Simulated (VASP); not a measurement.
# Cd: surface energy and work function by face, part 2 of 5

How do surface energy, work function and relaxation of Cd depend on the face?

VASP 6.6.1; r2SCAN; plane waves and PAW (Cd).

So far. Step 3 (The bulk reference, job self-consistent run, k-mesh …): The run ends at a pressure of 0.46 GPa.

### Step 4. Surface relaxation, 8 atoms

System of this step: Cd(0001). The cell holds 8 atoms: 8 Cd. Cell: a = 2.959 Å, b = 2.959 Å, c = 35.147 Å, α = 90.0°, β = 90.0°, γ = 60.0°. It derives from Cd. 8 layers of hcp Cd, cut at this functional's lattice. Vacuum lies along c.

All atoms relax at the fixed cell.

File INCAR:

```
SYSTEM = Cd
PREC = Normal
ENCUT = 320
EDIFF = 1E-05
NELM = 120
ISMEAR = 1
SIGMA = 0.15
LREAL = .FALSE.
ALGO = Normal
METAGGA = R2SCAN
LASPH = .TRUE.
NBANDS = 59
LORBIT = 11
LWAVE = .FALSE.
LCHARG = .FALSE.
KPAR = 4
IBRION = 2
NSW = 40
ISIF = 2
EDIFFG = -0.03
POTIM = 0.4
MAXMIX = 40
```

File POSCAR:

```
Cd
1.0
    2.9590093216      0.0000000000      0.0000000000
    1.4795046608      2.5625772425      0.0000000000
    0.0000000000      0.0000000000     35.1472876063
Cd
8
Direct
    0.6666666700      0.6666666700      0.2133877300
    0.0000000000      0.0000000000      0.2952769500
    0.6666666700      0.6666666700      0.3771661700
    0.0000000000      0.0000000000      0.4590553900
    0.6666666700      0.6666666700      0.5409446100
    0.0000000000      0.0000000000      0.6228338300
    0.6666666700      0.6666666700      0.7047230500
    0.0000000000      0.0000000000      0.7866122700
```

File KPOINTS:

```
Automatic mesh
0
Gamma
12 12 1
0 0 0
```

PAW data sets: Cd (PBE family, release 64).

Launch:

```sh
$ mpirun -np 4 vasp_std
```

Log:

```text
[banner, memory and clock lines left out]
running    4 mpi-ranks, on    1 nodes
 distrk:  each k-point on    1 cores,    4 groups
 distr:  one band on    1 cores,    1 groups

 POSCAR found type information on POSCAR Cd
 POSCAR found :  1 types and       8 ions
 [... a notice as in an earlier step ...]

 LDA part: xc-table for (None), standard interpolation
 POSCAR, INCAR and KPOINTS ok, starting setup
 FFT: planning ... GRIDC
 FFT: planning ... GRID_SOFT
 FFT: planning ... GRID
 WAVECAR not read
 entering main loop
       N       E                     dE             d eps       ncg     rms          rms(c)
DAV:   1     0.400587295500E+03    0.40059E+03   -0.39421E+04  2402   0.107E+03
DAV:   2    -0.170735297384E+03   -0.57132E+03   -0.55759E+03  2377   0.347E+02
DAV:   3    -0.189230351329E+03   -0.18495E+02   -0.18380E+02  2473   0.707E+01
DAV:   4    -0.189328864847E+03   -0.98514E-01   -0.98387E-01  2450   0.454E+00
DAV:   5    -0.189330572361E+03   -0.17075E-02   -0.17073E-02  2546   0.486E-01    0.921E+00
DAV:   6    -0.160548251805E+03    0.28782E+02   -0.21113E+01  2491   0.343E+01    0.135E+01
DAV:   7    -0.160510062186E+03    0.38190E-01   -0.38517E-01  2416   0.480E+00    0.115E+01
DAV:   8    -0.161441888972E+03   -0.93183E+00   -0.37996E+00  2387   0.208E+01    0.833E+00
DAV:   9    -0.160943807116E+03    0.49808E+00   -0.13892E+01  2407   0.183E+01    0.160E+00
DAV:  10    -0.160579657662E+03    0.36415E+00   -0.17829E+00  2461   0.886E+00    0.142E+00
DAV:  11    -0.160590160549E+03   -0.10503E-01   -0.12544E-01  2442   0.243E+00    0.128E+00
DAV:  12    -0.160592650778E+03   -0.24902E-02   -0.41594E-03  2419   0.555E-01    0.124E+00
DAV:  13    -0.160590444595E+03    0.22062E-02   -0.49866E-04  2491   0.227E-01    0.118E+00
DAV:  14    -0.160578149819E+03    0.12295E-01   -0.21136E-01  2396   0.470E+00    0.797E-01
DAV:  15    -0.160578515653E+03   -0.36583E-03   -0.37251E-02  2389   0.117E+00    0.785E-01
DAV:  16    -0.160575707909E+03    0.28077E-02   -0.33079E-03  2460   0.419E-01    0.462E-01
DAV:  17    -0.160574260457E+03    0.14475E-02   -0.43006E-03  2423   0.472E-01    0.212E-01
DAV:  18    -0.160574173435E+03    0.87022E-04   -0.19650E-03  2482   0.312E-01    0.174E-01
DAV:  19    -0.160574326222E+03   -0.15279E-03   -0.85202E-04  2439   0.241E-01    0.140E-01
DAV:  20    -0.160574229398E+03    0.96824E-04   -0.11325E-03  2418   0.343E-01    0.568E-02
DAV:  21    -0.160574244320E+03   -0.14922E-04   -0.30141E-04  2454   0.190E-01    0.537E-02
DAV:  22    -0.160574245412E+03   -0.10925E-05   -0.30472E-05  1583   0.584E-02
   1 F= -.16057425E+03 E0= -.16057498E+03  d E =-.160574E+03
 curvature:   0.00 expect dE= 0.000E+00 dE for cont linesearch  0.000E+00
 trial: gam= 0.00000 g(F)=  0.207E-03 g(S)=  0.000E+00 ort = 0.000E+00 (trialstep = 0.100E+01)
 search vector abs. value=  0.207E-03
 bond charge predicted
       N       E                     dE             d eps       ncg     rms          rms(c)
DAV:   1    -0.160574223666E+03    0.20654E-04   -0.82638E-02  2275   0.121E+00    0.312E-02
DAV:   2    -0.160574679129E+03   -0.45546E-03   -0.17539E-03  2386   0.341E-01    0.139E-01
DAV:   3    -0.160574429318E+03    0.24981E-03   -0.15125E-03  2423   0.383E-01    0.179E-02
DAV:   4    -0.160574458198E+03   -0.28880E-04   -0.10901E-04  2316   0.735E-02    0.316E-02
DAV:   5    -0.160574454001E+03    0.41970E-05   -0.18651E-05  1425   0.296E-02
   2 F= -.16057445E+03 E0= -.16057519E+03  d E =-.208589E-03
[...]
3 F= -.16057501E+03 E0= -.16057579E+03  d E =-.769540E-03
 curvature:  -3.03 expect dE=-0.428E-03 dE for cont linesearch -0.419E-03
 ZBRENT: increasing intervall
 opt :  10.0000  next Energy=  -160.575777 (dE=-0.153E-02)
 bond charge predicted
       N       E                     dE             d eps       ncg     rms          rms(c)
DAV:   1    -0.160567999426E+03    0.70099E-02   -0.29678E+00  2242   0.723E+00    0.157E-01
DAV:   2    -0.160575854831E+03   -0.78554E-02   -0.16672E-02  2419   0.606E-01    0.320E-02
DAV:   3    -0.160575918624E+03   -0.63792E-04   -0.38767E-04  2386   0.116E-01    0.428E-02
DAV:   4    -0.160575889861E+03    0.28763E-04   -0.51713E-05  1881   0.562E-02    0.924E-03
DAV:   5    -0.160575901205E+03   -0.11344E-04   -0.79599E-06  1455   0.181E-02    0.610E-03
DAV:   6    -0.160575908471E+03   -0.72664E-05   -0.50475E-06  1433   0.272E-02
   4 F= -.16057591E+03 E0= -.16057673E+03  d E =-.166306E-02
 curvature:  -5.51 expect dE=-0.457E-03 dE for cont linesearch -0.390E-03
 trial: gam=-0.18462 g(F)=  0.828E-04 g(S)=  0.000E+00 ort = 0.121E-03 (trialstep = 0.280E+01)
 search vector abs. value=  0.452E-04
 reached required accuracy - stopping structural energy minimisation
```

It took 2.1 min on 4 MPI ranks of Intel Xeon 6975P-C (Granite Rapids), shared host; peak memory 0.95 GiB.

Parts of OUTCAR (step 4):

```text
  LATTYP: Found a hexagonal cell.
 ALAT       =     2.9590093216
 C/A-ratio  =    11.8780591025

 Subroutine GETGRP returns: Found 12 space group operations
 (whereof  6 operations were pure point group operations)

The static configuration has the point symmetry C_3v.
 The point group associated with its full space group is D_3d.

 Found     19 irreducible k-points:

   k-points           NKPTS =     19   k-points in BZ     NKDIM =     19   number of bands    NBANDS=     59

   dimension x,y,z NGX =    14 NGY =   14 NGZ =  160
   dimension x,y,z NGXF=    28 NGYF=   28 NGZF=  320

   ENCUT  =  320.0 eV  23.52 Ry    4.85 a.u.   4.32  4.32 51.27*2*pi/ulx,y,z

   NELECT =      96.0000    total number of electrons

 E-fermi :   0.6420

 k-point     1 :       0.0000    0.0000    0.0000
  band No.  band energies     occupation
    ...
     47      -4.6812      2.00000
     48      -3.6474      2.00000
     49      -2.1256      2.00000
     50      -0.8707      2.00000
     51       0.5886      1.56226
     52       2.0560     -0.00000
     53       3.4420     -0.00000
     54       4.4381      0.00000
     55       4.5498      0.00000
     56       5.8508      0.00000
    ...

 k-point     2 :       0.0833    0.0000    0.0000
  band No.  band energies     occupation
    ...
     46      -5.5054      2.00000
     47      -4.5080      2.00000
     48      -3.5086      2.00000
     49      -1.8703      2.00000
     50      -0.6557      2.00000
     51       0.7837     -0.03686
     52       2.2399     -0.00000
     53       3.6144     -0.00000
     54       4.6049      0.00000
     55       4.7157      0.00000
    ...

  Total       -0.2533548     -0.2533548      0.2178930      0.0000000      0.0000000      0.0000000
  in kB       -1.5230868     -1.5230868      1.3099021      0.0000000      0.0000000      0.0000000
  external PRESSURE =      -0.5787572 kB  Pullay stress =       0.0000000 kB

  energy-cutoff  :      320.00
  volume of cell :      266.51
      direct lattice vectors                 reciprocal lattice vectors
     2.959009322  0.000000000  0.000000000     0.337950946 -0.195116070  0.000000000
     1.479504661  2.562577243  0.000000000     0.000000000  0.390232140  0.000000000
     0.000000000  0.000000000 35.147287606     0.000000000  0.000000000  0.028451698

 POSITION                                       TOTAL-FORCE (eV/Angst)
 -----------------------------------------------------------------------------------
      2.95901      1.70838      7.50628         0.000000     -0.000000     -0.001645
      0.00000      0.00000     10.37069         0.000000     -0.000000     -0.009767
      2.95901      1.70838     13.24140        -0.000000      0.000000     -0.028127
      1.47950      2.56258     16.12557         0.000000      0.000000     -0.013565
      2.95901      1.70838     19.02172         0.000000      0.000000      0.013565
      1.47950      2.56258     21.90589         0.000000     -0.000000      0.028127
      2.95901      1.70838     24.77659        -0.000000     -0.000000      0.009767
      1.47950      2.56258     27.64100        -0.000000      0.000000      0.001645
 -----------------------------------------------------------------------------------
    total drift:                               -0.000019     -0.000011     -0.002243

  FREE ENERGIE OF THE ION-ELECTRON SYSTEM (eV)
  ---------------------------------------------------
  free  energy   TOTEN  =      -160.5759084712 eV

  energy  without entropy=     -160.5783849340  energy(sigma->0) =     -160.57673396

 total charge
# of ion       s       p       d       tot
------------------------------------------
    1        0.530   0.301   9.464  10.295
    2        0.524   0.325   9.463  10.312
    3        0.521   0.324   9.465  10.310
    4        0.525   0.317   9.467  10.309
    5        0.525   0.317   9.467  10.309
    6        0.521   0.324   9.465  10.310
    7        0.524   0.325   9.463  10.312
    8        0.530   0.301   9.464  10.295
--------------------------------------------------
tot          4.201   2.534  75.718  82.453

[... 1 part as in an earlier step ...]

[... 7 further parts left out ...]
```

The run keeps the 12 symmetry operations of its start, so it cannot find a distortion of lower symmetry.

Step by step:

```
step  energy less that of the first step (eV)  largest force (eV/Å)
   1                                   0.0000                0.0388
   2                                  -0.0002                0.0409
   3                                  -0.0008                0.0344
   4                                  -0.0017                0.0281
```

The atoms that moved most (Å):

```
atom     dx     dy      dz  length
 Cd3  0.000  0.000  -0.015   0.015
 Cd6  0.000  0.000   0.015   0.015
 Cd4  0.000  0.000  -0.009   0.009
 Cd5  0.000  0.000   0.009   0.009
 Cd7  0.000  0.000   0.007   0.007
 Cd2  0.000  0.000  -0.007   0.007
 Cd1  0.000  0.000   0.006   0.006
 Cd8  0.000  0.000  -0.006   0.006
```

Final coordinates:

```xyz
8
Lattice="2.9590 0.0000 0.0000 1.4795 2.5626 0.0000 0.0000 0.0000 35.1473" Properties=species:S:1:pos:R:3
Cd    2.9590    1.7084    7.5063
Cd    0.0000    0.0000   10.3707
Cd    2.9590    1.7084   13.2414
Cd    0.0000    0.0000   16.1256
Cd    2.9590    1.7084   19.0217
Cd    0.0000    0.0000   21.9059
Cd    2.9590    1.7084   24.7766
Cd    0.0000    0.0000   27.6410
```

This step gave:

- electronic cycles: 37
- electrons: 96
- free energy (TOTEN): -160.5759 eV
- energy at zero smearing: -160.5767 eV
- Fermi energy: 0.642 eV

The run ended after 4 ionic steps, 0.002 eV below its first step, once the forces on the free atoms met EDIFFG = -0.03.

[end of part 2 of 5]

[Lines on the potential files, build, host, timing and source positions are cut from VASP's logs without a mark.]

[Logs are printed without paths, hosts, clocks, repeated set-up lines and the standing remarks that a program may print on its own settings, such as how far it seeks lower states.]

[Hosts, paths, dates, database ids (printed as entryN), source tags and the programs' standing remarks are cut or masked in the printed files.]

[Runs that stopped without an error message from VASP are left out.]

[In band tables of VASP the shares of atoms and orbitals are scaled to a sum of 1 inside the atoms' spheres.]
